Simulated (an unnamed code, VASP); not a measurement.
# One calculation of LiBeF3, two programs

```
Li Be F
1.0
     3.49787    0.00000    0.00000
     0.00000    3.49787    0.00000
     0.00000    0.00000    3.49787
Li Be F
1 1 3
Cartesian
  1.7489 1.7489 1.7489
  0.0000 0.0000 0.0000
  1.7489 0.0000 0.0000
  0.0000 1.7489 0.0000
  0.0000 0.0000 1.7489
```

Alike in both runs: functional PBE; k mesh 6 × 6 × 6; occupations gaussian, width 0.02 eV; no spin polarisation.

The unnamed code relaxed the structure, and its values are those at the end. VASP's run is a single point on that final structure, the one shown.

```csv
,VASP,unnamed code
version,VASP 6.6.1,unnamed code
potentials or method,"VASP PAW PBE potentials, release 64 (Li_sv, Be, F)","scalar-relativistic, plane waves, PAW"
plane-wave cutoff (eV),520,420
valence electrons in the cell,26,26
```

VASP gave:

```
gap on the k mesh at the Fermi level (eV) : 7.51
least direct gap on the mesh (eV)         : 8.29
```

Question: Which values does the unnamed code return?

Answer: gap on the k mesh at the Fermi level (eV): 7.52; least direct gap on the mesh (eV): 8.29.

The functional is the same, so the differences come from potentials, cutoffs and numerics.

 A k mesh can miss the band edges. PBE gaps usually lie below the measured ones, often by a third to a half.

Time and hardware:

- unnamed code: 2.6 s of wall time on 1 thread of an AMD EPYC 9R45 (Zen 5), started by `dft run input.yaml --threads 1 --pin off --max-ram 2048MiB --backend cpu --events-out ev --progress --plain --runs-dir out`.

Each time is that of a single run on a host shared with other jobs, which can slow it. The unnamed code's time covers its whole relaxation, of 6 steps. The unnamed code was a development build. These times show the scale of the cost.
